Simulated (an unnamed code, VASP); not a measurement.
# Cross-check of SnTeSe between VASP and the unnamed code

One calculation is typed for both programs; each brings its own data sets. How far apart do they land? Of the first pair: The structure shown is the start of the unnamed-code relaxation below; VASP solves that cell, so the two are compared at the walk's first step.

Program: the unnamed code. Level of theory: plane waves, with VASP 6.6.1 beside it; PBE. Results are calculated unless marked as measured.

## 1. The structure

The cell holds 3 atoms: 1 Sn, 1 Se and 1 Te. Its edges and angles: a = 4.192 Å, b = 4.043 Å, c = 30.000 Å, α = 90.0°, β = 90.0°, γ = 121.2°. Vacuum lies along c.

Coordinates:

```cif
data_structure
_symmetry_space_group_name_H-M 'P 1'
_symmetry_Int_Tables_number 1
_cell_length_a 4.1922
_cell_length_b 4.0434
_cell_length_c 30.0000
_cell_angle_alpha 90.000
_cell_angle_beta 90.000
_cell_angle_gamma 121.225
_cell_volume 434.87
loop_
_atom_site_label
_atom_site_type_symbol
_atom_site_fract_x
_atom_site_fract_y
_atom_site_fract_z
_atom_site_occupancy
Sn1 Sn 0.00181 0.00363 0.33509 1
Se2 Se 0.33493 0.66986 0.38646 1
Te3 Te 0.66326 0.32651 0.27512 1
```

## 2. The unnamed code: relaxation, PBE

The unnamed code runs on its PAW soft_1 files.

The two programs are compared at the cell with which this relaxation starts, whose forces are those of its first step.

File input.yaml:

```yaml
crystal:
  lattice:
    - [4.1922428927, 0.0, 0.0]
    - [-2.0961214463, 3.4577036608, 0.0]
    - [0.0, 0.0, 30.0]
  atoms:
    - { symbol: Sn, position: [0.0018140477, 0.0036280953, 0.3350889878] }
    - { symbol: Se, position: [0.3349293705, 0.669858741, 0.386458808] }
    - { symbol: Te, position: [0.6632565819, 0.3265131638, 0.2751188707] }
  periodic: [true, true, false]
kpoints:
  mp_grid: { grid: [12, 12, 1] }
hamiltonian:
  xc: pbe
  pseudopotentials: { kind: paw, paw: { folder: soft_1 } }
scf:
  occupations: { method: methfessel_paxton, width: 0.2 }
output:
  forces: true
  stress: true
  eigenvalues: true
relax:
  adjacent_minimum: "off"
  f_tol: 0.001
  max_steps: 60
```

Started as:

```bash
$ dft run input.yaml --threads 8 --pin off --max-ram 16384MiB --backend cpu --events-out ev --progress --plain --runs-dir out
```

Numbers of over 12 decimals in the logs are rounded to 6 here.

The program printed:

```text
Warning: output.stress: scf.convergence.dr2_threshold = 1e-9 eV (the default of a walk held to its f_tol) is looser than the 3e-10 eV advised for a printed stress (1e-10 eV for each atom of the cell: 3). What an SCF threshold leaves in a stress goes as its square root, and in the free energy as the threshold itself, and one threshold admits the most on a small cell: [figures from the program's tests cut] Every solve  [...]
Engine: dft, x86_64-unknown-linux-gnu
Pseudopotentials: kind: paw
Pseudopotential: Sn, paw, valence charge 14, recommended cutoff 420 eV (normal), soft_1/Sn.paw
Pseudopotential: Se, paw, valence charge 16, recommended cutoff 420 eV (normal), soft_1/Se.paw
Pseudopotential: Te, paw, valence charge 16, recommended cutoff 420 eV (normal), soft_1/Te.paw
Functional definition: PBE
  parameter kappa = 0.804
  parameter beta = 0.066725
  exchange = pbe_x(kappa = kappa, mu = beta*pi^2/3)
  correlation = pbe_c(beta = beta)
Crystal: 3 atoms, lattice volume = 434.866 Å³
Basis set: ecut = 420 eV, 8441 PW (Γ), exchange–correlation on 60×60×432 points (8 copies of the dense FFT grid, shifted against one another)
Bands: 28, of which v1, the nominal top of the filled ones, is band 23 counted from 1 (22 counted from 0)
Symmetry: 2 space group operations
Space group: Cm (ITA 8), of the structure as read, at distance tolerance 7.6e-5 Å
k-points: 43 of 144 (time reversal used)
Non-local potential: Sn, projectors of the file, l = 0: 2, l = 1: 2, l = 2: 2, l = 3: 1
Non-local potential: Se, projectors of the file, l = 0: 2, l = 1: 2, l = 2: 3, l = 3: 1
Non-local potential: Te, projectors of the file, l = 0: 2, l = 1: 2, l = 2: 2, l = 3: 1
PAW form: soft (Blöchl's): semilocal exchange-correlation on the pseudo side does not see the compensation charge
PAW one-centre angular grid: Sn, 590 points (default); XC on 64 Gauss nodes
PAW one-centre angular grid: Se, 590 points (default); XC on 64 Gauss nodes
PAW one-centre angular grid: Te, 590 points (default); XC on 64 Gauss nodes
Initial density: superposition of atomic densities (neutral atoms: chi_scale 0, normalization atom)
Initial wavefunctions: pseudopotential atomic-orbital guess
Functional: x = pbe(κ = 0.804, μ = 0.219515), c = pbe(β = 0.066725)
iter 1 solved again at ethr=2.11e-3 eV; its pass at ethr=3.10e-3 eV (dr2=9.69e-1 eV) is discarded
SCF iter   1: F=—  HF=-18474.124988 eV  |F-HF|=—  |Δ(HF+E_count)|=         —  Δρ=1.10e-2  dr2=9.79e-1  ethr=2.11e-3  ⟨swp⟩=1.2  Hψ=9419  notcnv=0
preconditioner: auto → LDOS  [metal: Δε(μ)=0.043 eV  Ē_g=8.848 eV  σ=0.200 eV  W_gap=0.18  n_scr=54 (ndim 8)  ℏωp=7.1 eV  f_vac=0.756  D(μ)=0.76/eV (n_scr^D=4)  β→1.0]
SCF iter   2: F=—  HF=-18474.147175 eV  |F-HF|=—  |Δ(HF+E_count)|=   2.22e-2  S|Δr|=    0.00e0  Δρ=8.67e-3  dr2=1.72e0  ethr=2.11e-3  ⟨swp⟩=4.1  Hψ=3036  notcnv=0  defer=10
SCF iter   3: F=—  HF=-18473.924582 eV  |F-HF|=—  |Δ(HF+E_count)|=   2.23e-1  S|Δr|=    0.00e0  Δρ=1.78e-3  dr2=9.41e-2  ethr=2.11e-3  ⟨swp⟩=3.4  Hψ=2140  notcnv=0  defer=14
SCF iter   4: F=—  HF=-18473.918312 eV  |F-HF|=—  |Δ(HF+E_count)|=   6.27e-3  S|Δr|=    0.00e0  Δρ=6.38e-4  dr2=3.11e-3  ethr=2.05e-4  ⟨swp⟩=2.3  Hψ=1824  notcnv=0  defer=14
SCF iter   5: F=—  HF=-18473.917535 eV  |F-HF|=—  |Δ(HF+E_count)|=   7.77e-4  S|Δr|=    0.00e0  Δρ=1.50e-4  dr2=1.50e-4  ethr=6.77e-6  ⟨swp⟩=3.2  Hψ=2438  notcnv=0  defer=14
SCF iter   6: F=—  HF=-18473.917604 eV  |F-HF|=—  |Δ(HF+E_count)|=   6.98e-5  S|Δr|=    0.00e0  Δρ=5.00e-5  dr2=2.71e-5  ethr=3.26e-7  ⟨swp⟩=3.1  Hψ=2159  notcnv=0  defer=14
SCF iter   7: F=—  HF=-18473.917646 eV  |F-HF|=—  |Δ(HF+E_count)|=   4.15e-5  S|Δr|=    0.00e0  Δρ=1.49e-5  dr2=1.05e-6  ethr=5.88e-8  ⟨swp⟩=3.2  Hψ=2044  notcnv=0  defer=14
SCF iter   8: F=—  HF=-18473.917648 eV  |F-HF|=—  |Δ(HF+E_count)|=   2.35e-6  S|Δr|=    0.00e0  Δρ=5.68e-6  dr2=2.85e-7  ethr=2.28e-9  ⟨swp⟩=3.0  Hψ=2308  notcnv=0  defer=14
SCF iter   9: F=-18473.917648 eV  HF=-18473.917648 eV  |F-HF|=5.80e-8  |Δ(HF+E_count)|=   5.09e-8  S|Δr|=    0.00e0  Δρ=1.59e-6  dr2=1.00e-8  ethr=2.17e-10  ⟨swp⟩=15.5  Hψ=6978  notcnv=0
SCF 1 converged in 9 iterations: F = -18473.917648 eV  dr2 = 1.00e-8
  greatest PAW one-centre occupation: 1.000 electrons in one spin orbital (limit 2), on the Se atom at site 1 (counted from 0), in its partial waves of l = 2
relax step   1: F+E_penalty+E_count = -18473.91764835 eV  Δ(F+E_penalty+E_count) = +0.000e0 eV  max|allowed force component| = 4.381e-2 eV/Å  Δτ_max = 0.0000 Å  (9 SCF iters, dr2 threshold 1.00e-7 eV, accepted)
[...]
relax step   2: F+E_penalty+E_count = -18473.91741853 eV  Δ(F+E_penalty+E_count) = +2.298e-4 eV  max|allowed force component| = 7.447e-2 eV/Å  Δτ_max = 0.0152 Å  (5 SCF iters, dr2 threshold 1.20e-7 eV, rejected (line search))
[...]
relax step   3: F+E_penalty+E_count = -18473.91794242 eV  Δ(F+E_penalty+E_count) = -2.941e-4 eV  max|allowed force component| = 4.943e-3 eV/Å  Δτ_max = 0.0067 Å  (5 SCF iters, dr2 threshold 1.00e-7 eV, accepted)
[...]
relax step   4: F+E_penalty+E_count = -18473.91794480 eV  Δ(F+E_penalty+E_count) = -2.382e-6 eV  max|allowed force component| = 3.483e-3 eV/Å  Δτ_max = 0.0004 Å  (4 SCF iters, accepted)
[...]
relax step   5: F+E_penalty+E_count = -18473.91794651 eV  Δ(F+E_penalty+E_count) = -1.710e-6 eV  max|allowed force component| = 2.317e-4 eV/Å  Δτ_max = 0.0007 Å  (4 SCF iters, accepted)
SCF converged after 4 iterations
Stability not checked: this state was not tested for a lower state beside it, because cold or Methfessel-Paxton smearing, or corrected tetrahedra, fill the levels in a way that the test cannot read (fill_not_monotonic; see scf.lower_state_search)
Free energy (F): -18473.917947 eV
Harris-Foulkes:  -18473.917947 eV  (|F-HF|=3.28e-9)
Internal energy: -18473.918686 eV  (E = F + TS)
E sigma→0 (E₀):  -18473.918131 eV
Entropy (-TS):   0.000740 eV (0.247 meV/atom)
Fermi energy:    -5.435694 eV
--- Per-component energies (eV) ---
  E_band       = -1376.699718
  E_kinetic    = 448.151378
  E_local      = -82198.358503  (includes V_loc(G=0)·N_el)
  E_nonlocal   = -143.473894
  E_hartree    = 40848.433776
  E_xc         = -331.079762
  E_vxc        = -269.455352  (∫ρ·V_xc dr)
  E_paw        = -11172.481755  (= ΣΔE_a)
  E_vpaw       = -910.432403  (= ΣTr[D̂ρ^β])
  E_aug_tail   = 0.000023  (compensation charges beyond the density's cutoff)
  E_ewald      = 34074.890051
  E_smearing   = 0.000740  (= −TS)
  E_closure    = 0.000000  (closes the sum)
  Σ components = -18473.917947   (vs F -18473.917947, Δ=0.00e0)
--- Forces (eV/Å), atoms counted from 1 ---
  atom   1  Sn    -0.00000000    -0.00012762    -0.00023217
  atom   2  Se     0.00000000     0.00016834     0.00012491
  atom   3  Te    -0.00000000    -0.00004650     0.00010593
  max |Σ_I F_I| component: 5.77e-6 eV/Å
--- 2D stress c σ (N/m, compression-positive) ---
       -1.785562       0.000000       0.000000
        0.000000      -0.852909       0.000000
        0.000000       0.000000       0.000000
  P = ½ c Tr σ = -1.3192 N/m
--- Band table (eV; the first three rows and the last of 43) ---
  k-point 0: bands = [... 19 lower, -6.6517, -6.4582, -5.6241, -5.3673, -4.8625, -2.9758, -2.0719 (-2.0719°), -1.7260, ... 1 higher]
  k-point 1: bands = [... 19 lower, -6.8105, -6.6453, -5.8830, -5.6405, -4.4858, -2.7205, -1.9175 (-1.9175°), -1.7071, ... 1 higher]
  k-point 2: bands = [... 19 lower, -7.1667, -6.7212, -6.5783, -5.7267, -4.2393, -2.6310, -1.5551 (-1.5551°), -1.1454, ... 1 higher]
  k-point 42: bands = [... 19 lower, -8.7160, -8.0759, -6.8270, -6.1125, -4.2823, -1.5349, -0.6869, -0.2688, ... 1 higher]
  ° read free of the cell's end (the report's vacuum.weakly_bound_levels)
--- Relaxed structure (5 steps of the walk, 4 accepted, 0 SCFs on fresh bases) ---
  F+E_penalty+E_count = -18473.91794651 eV   max|allowed force component| = 2.317e-4 eV/Å
  cell:  # Å, volume = 434.8660 Å³
    - [4.1922428927, -3.031110822759325e-11, 0.0]
    - [-2.096121446325, 3.457704, 0.0]
    - [0.0, 0.0, 30.0]
  atoms:
    - { symbol: Sn, position: [0.00207082, 0.00414164, 0.335071] }
    - { symbol: Se, position: [0.334997, 0.669994, 0.386255] }
    - { symbol: Te, position: [0.662932, 0.325864, 0.275341] }
```

It took 23 s on 8 threads of AMD EPYC 7B13 (Zen 3), shared host; peak memory 1.3 GiB.

## 3. VASP: single point, PBE, start cell, pair 1

The same cell, functional, mesh and smearing now go to VASP, with its own data sets.

Lines of VASP's logs that name or quote its potential files are left out.

File INCAR:

```
SYSTEM = SnTeSe
PREC = Accurate
ENCUT = 400
EDIFF = 1E-06
NELM = 120
ISMEAR = 1
SIGMA = 0.2
LREAL = .FALSE.
ALGO = Normal
GGA = PE
NBANDS = 19
LORBIT = 11
LWAVE = .FALSE.
LCHARG = .FALSE.
ISIF = 2
LDIPOL = .TRUE.
IDIPOL = 3
DIPOL = 0.5 0.5 0.332
LVHAR = .TRUE.
LASPH = .TRUE.
GGA_COMPAT = .FALSE.
NELMDL = -8
KPAR = 2
```

File POSCAR:

```
SnTeSe
1.0
    4.1922428927      0.0000000000      0.0000000000
   -2.0961214463      3.4577036608      0.0000000000
    0.0000000000      0.0000000000     30.0000000000
Sn Se Te
1 1 1
Direct
    0.0018140652      0.0036281305      0.3350890000
    0.3349293674      0.6698587349      0.3864588000
    0.6632566163      0.3265132327      0.2751188667
```

File KPOINTS:

```
Automatic mesh
0
Gamma
12 12 1
0 0 0
```

PAW data sets: Sn_d, Se and Te (PBE family, release 64).

Started as:

```bash
$ mpirun -np 2 vasp_std
```

The program printed:

```text
[banner, memory and clock lines left out]
running    2 mpi-ranks, on    1 nodes
 distrk:  each k-point on    1 cores,    2 groups
 distr:  one band on    1 cores,    1 groups

 POSCAR found type information on POSCAR SnSeTe
 POSCAR found :  3 types and       3 ions
 LDA part: xc-table for (Slater+PW92), standard interpolation
 POSCAR, INCAR and KPOINTS ok, starting setup
 FFT: planning ... GRIDC
 FFT: planning ... GRID_SOFT
 FFT: planning ... GRID
 WAVECAR not read
 entering main loop
       N       E                     dE             d eps       ncg     rms          rms(c)
DAV:   1     0.154842643619E+03    0.15484E+03   -0.91274E+03  1978   0.816E+02
DAV:   2     0.561503597293E+01   -0.14923E+03   -0.14700E+03  2192   0.203E+02
DAV:   3    -0.106753351970E+02   -0.16290E+02   -0.16206E+02  2094   0.769E+01
DAV:   4    -0.111701574432E+02   -0.49482E+00   -0.49423E+00  2359   0.164E+01
DAV:   5    -0.111785932079E+02   -0.84358E-02   -0.84355E-02  2425   0.191E+00
DAV:   6    -0.111786985722E+02   -0.10536E-03   -0.10536E-03  2419   0.184E-01
DAV:   7    -0.111787022706E+02   -0.36983E-05   -0.36982E-05  2487   0.311E-02
DAV:   8    -0.111787023307E+02   -0.60173E-07   -0.60028E-07  2070   0.407E-03    0.541E+00
DAV:   9    -0.109820231718E+02    0.19668E+00   -0.72907E-01  2087   0.644E+00    0.329E+00
DAV:  10    -0.109848664235E+02   -0.28433E-02   -0.41491E-01  1779   0.340E+00    0.101E+00
DAV:  11    -0.109733514413E+02    0.11515E-01   -0.13856E-01  1954   0.168E+00    0.340E-01
DAV:  12    -0.109722969726E+02    0.10545E-02   -0.73795E-03  1995   0.671E-01    0.218E-01
DAV:  13    -0.109723403457E+02   -0.43373E-04   -0.28598E-03  2036   0.226E-01    0.102E-01
DAV:  14    -0.109723282389E+02    0.12107E-04   -0.99711E-04  2145   0.160E-01    0.371E-02
[...]
DAV:  18    -0.109724384372E+02   -0.12870E-04   -0.62408E-07  1839   0.501E-03    0.285E-03
DAV:  19    -0.109724848864E+02   -0.46449E-04   -0.33957E-06  1365   0.578E-03    0.252E-03
DAV:  20    -0.109725022154E+02   -0.17329E-04   -0.17206E-06  1730   0.350E-03    0.204E-03
DAV:  21    -0.109725099573E+02   -0.77419E-05   -0.15679E-07  1813   0.176E-03    0.102E-03
DAV:  22    -0.109725154705E+02   -0.55132E-05   -0.17885E-07  1696   0.181E-03    0.596E-04
DAV:  23    -0.109725175540E+02   -0.20834E-05   -0.28048E-08  1744   0.719E-04    0.484E-04
DAV:  24    -0.109725196304E+02   -0.20765E-05   -0.31734E-08  1687   0.606E-04    0.195E-04
DAV:  25    -0.109725204884E+02   -0.85791E-06   -0.13133E-08  1705   0.390E-04
   1 F= -.10972520E+02 E0= -.10972728E+02  d E =0.621060E-03
```

From OUTCAR (step 3):

```text
ion  position               nearest neighbor table
   1  0.002  0.004  0.335-   2 2.77   2 2.85   2 2.85   3 2.95   3 2.98   3 2.98
   2  0.335  0.670  0.386-   1 2.77   1 2.85   1 2.85
   3  0.663  0.327  0.275-   1 2.95   1 2.98   1 2.98

  LATTYP: Found a base centered orthorhombic cell.
 ALAT       =     4.1922428927
 B/A-ratio  =     1.6495721977
 C/A-ratio  =     7.1560739127

 Subroutine GETGRP returns: Found  2 space group operations
 (whereof  2 operations were pure point group operations)

The static configuration has the point symmetry C_1h.

 Found     43 irreducible k-points:

   k-points           NKPTS =     43   k-points in BZ     NKDIM =     43   number of bands    NBANDS=     19

   dimension x,y,z NGX =    28 NGY =   28 NGZ =  196
   dimension x,y,z NGXF=    56 NGYF=   56 NGZF=  392

   ENCUT  =  400.0 eV  29.40 Ry    5.42 a.u.   6.84  6.59 48.92*2*pi/ulx,y,z

   NELECT =      26.0000    total number of electrons

 k-points in reciprocal lattice and weights: Automatic mesh
   0.00000000  0.00000000  0.00000000       0.007
   0.08333333 -0.00000000  0.00000000       0.028
   0.16666667 -0.00000000  0.00000000       0.028
   0.25000000 -0.00000000  0.00000000       0.028
   0.33333333 -0.00000000  0.00000000       0.028
   0.41666667 -0.00000000  0.00000000       0.028
   0.50000000 -0.00000000  0.00000000       0.014
   0.00000000  0.08333333  0.00000000       0.014
   0.08333333  0.08333333  0.00000000       0.028
[...]
0.16666667  0.41666667  0.00000000       0.014
   0.00000000  0.50000000  0.00000000       0.007

 dipolmoment           0.000000      0.000000      0.030894 electrons x Angstroem

 average (electrostatic) potential at core
       1-110.4808       2 -61.2148       3 -97.1335

 E-fermi :  -3.3097

 k-point     1 :       0.0000    0.0000    0.0000
  band No.  band energies     occupation
    ...
      8      -9.0612      2.00000
      9      -4.6462      2.00000
     10      -4.5183      2.00000
     11      -4.3274      2.00000
     12      -3.4822      2.00862
     13      -3.2357      0.41836
     14      -2.7437     -0.00047
     15      -0.8496     -0.00000
     16       0.0450     -0.00000
     17       0.3993     -0.00000
    ...

 k-point     2 :       0.0833   -0.0000    0.0000
  band No.  band energies     occupation
    ...
      9      -4.9737      2.00000
     10      -4.6515      2.00000
     11      -4.4459      2.00000
     12      -3.8678      2.00058
     13      -3.2911      0.84285
     14      -2.3907     -0.00000
     15      -0.4673     -0.00000
     16       0.0452     -0.00000
     17       0.4839     -0.00000
     18       1.5807      0.00000
    ...

 k-point     3 :       0.1667   -0.0000    0.0000
  band No.  band energies     occupation
    ...
      9      -5.7703      2.00000
     10      -4.8480      2.00000
     11      -4.7453      2.00000
     12      -4.3579      2.00000
     13      -3.3692      1.47929
     14      -2.0792     -0.00000
     15      -0.3408     -0.00000
     16       0.5750     -0.00000
     17       0.8947      0.00000
     18       1.8036      0.00000
    ...

  Total       -1.6776771     -0.8454796     -0.1376263     -0.0000000      0.0135714      0.0000000
  in kB       -6.1810676     -3.1150014     -0.5070568     -0.0000000      0.0500012      0.0000000
  external PRESSURE =      -3.2677086 kB  Pullay stress =       0.0000000 kB

  energy-cutoff  :      400.00
  volume of cell :      434.87
      direct lattice vectors                 reciprocal lattice vectors
     4.192242893  0.000000000  0.000000000     0.238535797  0.144604642  0.000000000
    -2.096121446  3.457703661  0.000000000     0.000000000  0.289209284  0.000000000
     0.000000000  0.000000000 30.000000000     0.000000000  0.000000000  0.033333333

 POSITION                                       TOTAL-FORCE (eV/Angst)
 -----------------------------------------------------------------------------------
     -0.00000      0.01255     10.05267         0.000000      0.011094     -0.003753
     -0.00000      2.31617     11.59376        -0.000000     -0.001965     -0.031452
      2.09612      1.12899      8.25357        -0.000000     -0.009129      0.035205
 -----------------------------------------------------------------------------------
    total drift:                                0.000001      0.000416     -0.001769

  FREE ENERGIE OF THE ION-ELECTRON SYSTEM (eV)
  ---------------------------------------------------
  free  energy   TOTEN  =       -10.9725204884 eV

  energy  without entropy=      -10.9731415486  energy(sigma->0) =      -10.97272751

 vacuum level on the upper side and lower side of the slab         2.316         1.931

 total charge
# of ion       s       p       d       tot
------------------------------------------
    1        1.102   0.936  10.047  12.085
    2        1.483   2.259   0.019   3.761
    3        1.396   1.945   0.022   3.364
--------------------------------------------------
tot          3.982   5.140  10.088  19.210

[... 3 further parts left out ...]
```

The run ends at a pressure of -0.33 GPa, with forces up to 0.036 eV/Å.

## 4. Differences

Known differences besides the potentials themselves: the unnamed code cuts the interaction across the vacuum, VASP repeats the sheet with a dipole correction (LDIPOL); the data sets hold 46 valence electrons in the unnamed code (on its PAW soft_1 files) and 26 in VASP; the cutoff is 420 eV in the unnamed code and 400 eV in VASP. Total energies have different zeros and are not compared.

The largest component of a force difference here is 12 meV/Å. Where the cell holds vacuum, a pressure given here is an average over it and none of the material.

## 5. The unnamed code: relaxation, PBE

This run makes the geometry at which the two programs are then compared.

The structure compared here is the end of the unnamed-code relaxation.

This is the run of step 2 again, met here at its other cell.

(Part 1 of 2 ends here.)

[Lines on the potential files, build, host, timing and source positions are cut from VASP's logs without a mark.]

[Logs are printed without paths, hosts, clocks, repeated set-up lines and the standing remarks that a program may print on its own settings, such as how far it seeks lower states.]

[Hosts, paths, dates, database ids (printed as entryN), source tags and the programs' standing remarks are cut or masked in the printed files.]

[VASP runs that did not converge can be left out without a line of their own.]
